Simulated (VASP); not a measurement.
Method: optB88-vdW, VASP's PBE PAW potentials (set 64) (plane waves; VASP).

VASP ran on this input.

### INCAR
```
SYSTEM = Sn
PREC = Accurate
ENCUT = 520
EDIFF = 1E-7
NELM = 100
ALGO = Normal
LREAL = .FALSE.
LASPH = .TRUE.
ISMEAR = 1
SIGMA = 0.1
GGA = BO
PARAM1 = 0.1833333333
PARAM2 = 0.22
LUSE_VDW = .TRUE.
AGGAC = 0.0
LMAXMIX = 4
LWAVE = .FALSE.
LCHARG = .FALSE.
ISIF = 2
```

**POSCAR**
```
Sn
1
    0.0000000000     3.3489090196     3.3489090196
    3.3489090196     0.0000000000     3.3489090196
    3.3489090196     3.3489090196     0.0000000000
Sn
2
Direct
  0.0000000000   0.0000000000   0.0000000000
  0.2500000000   0.2500000000   0.2500000000
```

### KPOINTS
```
Regular mesh
0
gamma
  10 10 10
0 0 0
```

POTCAR, in this order: Sn_d (PBE.64 set). Program: vasp_std.

The resulting files:

**OSZICAR**
```
       N       E                     dE             d eps       ncg     rms          rms(c)
DAV:   1     0.212584204970E+03    0.21258E+03   -0.15002E+04  1692   0.214E+03
DAV:   2     0.188794170917E+02   -0.19370E+03   -0.19155E+03  1692   0.434E+02
DAV:   3    -0.519309279895E+00   -0.19399E+02   -0.19243E+02  1906   0.147E+02
DAV:   4    -0.115968067173E+01   -0.64037E+00   -0.63889E+00  1874   0.288E+01
DAV:   5    -0.118636979980E+01   -0.26689E-01   -0.26685E-01  2286   0.552E+00    0.255E+00
DAV:   6    -0.114602847235E+01    0.40341E-01   -0.28953E-02  1802   0.194E+00    0.149E+00
DAV:   7    -0.112359386157E+01    0.22435E-01   -0.55841E-02  1836   0.213E+00    0.156E-01
DAV:   8    -0.112456290926E+01   -0.96905E-03   -0.33497E-03  1880   0.701E-01    0.537E-02
DAV:   9    -0.112474141857E+01   -0.17851E-03   -0.23938E-04  2096   0.122E-01    0.162E-02
DAV:  10    -0.112473926892E+01    0.21496E-05   -0.21937E-05  2062   0.538E-02    0.391E-03
DAV:  11    -0.112474061833E+01   -0.13494E-05   -0.25665E-06  1708   0.108E-02    0.175E-03
DAV:  12    -0.112474096314E+01   -0.34480E-06   -0.17875E-07  1464   0.475E-03    0.592E-04
DAV:  13    -0.112474095912E+01    0.40141E-08   -0.16995E-08   872   0.145E-03
   1 F= -.11247410E+01 E0= -.11245315E+01  d E =-.628335E-03
```

### OUTCAR
```
------------------------ aborting loop because EDIFF is reached ----------------------------------------
  FORCE on cell =-STRESS in cart. coord.  units (eV):
  Direction    XX          YY          ZZ          XY          YZ          ZX
  --------------------------------------------------------------------------------------
  Total       -0.4662128     -0.4662128     -0.4662128      0.0000000      0.0000000     -0.0000000
  in kB       -9.9438544     -9.9438544     -9.9438544      0.0000000      0.0000000     -0.0000000
  external PRESSURE =      -9.9438544 kB  Pullay stress =       0.0000000 kB
  volume of cell :       75.12
      direct lattice vectors                 reciprocal lattice vectors
     0.000000000  3.348909020  3.348909020    -0.149302354  0.149302354  0.149302354
     3.348909020  0.000000000  3.348909020     0.149302354 -0.149302354  0.149302354
     3.348909020  3.348909020  0.000000000     0.149302354  0.149302354 -0.149302354
 POSITION                                       TOTAL-FORCE (eV/Angst)
 -----------------------------------------------------------------------------------
      0.00000      0.00000      0.00000         0.000000      0.000000      0.000000
      1.67445      1.67445      1.67445        -0.000000     -0.000000     -0.000000
 -----------------------------------------------------------------------------------
    total drift:                                0.000000      0.000000      0.000000
  FREE ENERGIE OF THE ION-ELECTRON SYSTEM (eV)
  ---------------------------------------------------
  free  energy   TOTEN  =        -1.1247409591 eV

  energy  without entropy=       -1.1241126241  energy(sigma->0) =       -1.12453151
```
(Selected blocks of OUTCAR.)

### OUTCAR
```
 val. band max:        4.4716904682   @ k =   0.1000   0.0000   0.0000

 cond. band min:       4.5295248862   @ k =   0.3000   0.0000   0.0000


 Fermi energy:         4.4737320406

 k-point     1 :       0.0000    0.0000    0.0000
  band No.  band energies     occupation
      1     -16.9885      2.00000
      2     -16.9885      2.00000
      3     -16.9885      2.00000
      4     -16.9383      2.00000
      5     -16.9383      2.00000
      6     -16.7017      2.00000
      7     -16.7017      2.00000
      8     -16.7017      2.00000
      9     -16.6992      2.00000
     10     -16.6992      2.00000
     11      -5.5020      2.00000
     12       3.0902      2.00000
     13       4.6400     -0.04038
     14       4.6400     -0.04038
     15       4.6400     -0.04038
     16       6.6661      0.00000
     17       6.6661      0.00000
     18       6.6661      0.00000

 k-point     2 :       0.1000    0.0000    0.0000
  band No.  band energies     occupation
      1     -16.9940      2.00000
      2     -16.9940      2.00000
      3     -16.9865      2.00000
      4     -16.9307      2.00000
      5     -16.9307      2.00000
      6     -16.7166      2.00000
      7     -16.7166      2.00000
      8     -16.7041      2.00000
      9     -16.6856      2.00000
     10     -16.6856      2.00000
     11      -5.4148      2.00000
     12       2.3582      2.00000
     13       4.4717      1.03459
     14       4.4717      1.03455
     15       4.8426     -0.00000
     16       6.8864      0.00000
     17       6.8864      0.00000
     18       7.0034      0.00000

 k-point     3 :       0.2000    0.0000    0.0000
  band No.  band energies     occupation
      1     -17.0036      2.00000
      2     -17.0036      2.00000
      3     -16.9811      2.00000
      4     -16.9158      2.00000
      5     -16.9158      2.00000
      6     -16.7316      2.00000
      7     -16.7316      2.00000
      8     -16.7104      2.00000
      9     -16.6739      2.00000
...
```

Unless said otherwise, spin-orbit coupling is left out, though it shifts the bands of the heavy elements here.

The compound is Sn in the diamond structure, grey tin, stable below 13 °C. This cell is one point of a volume scan, at 1.03 of the reference volume.
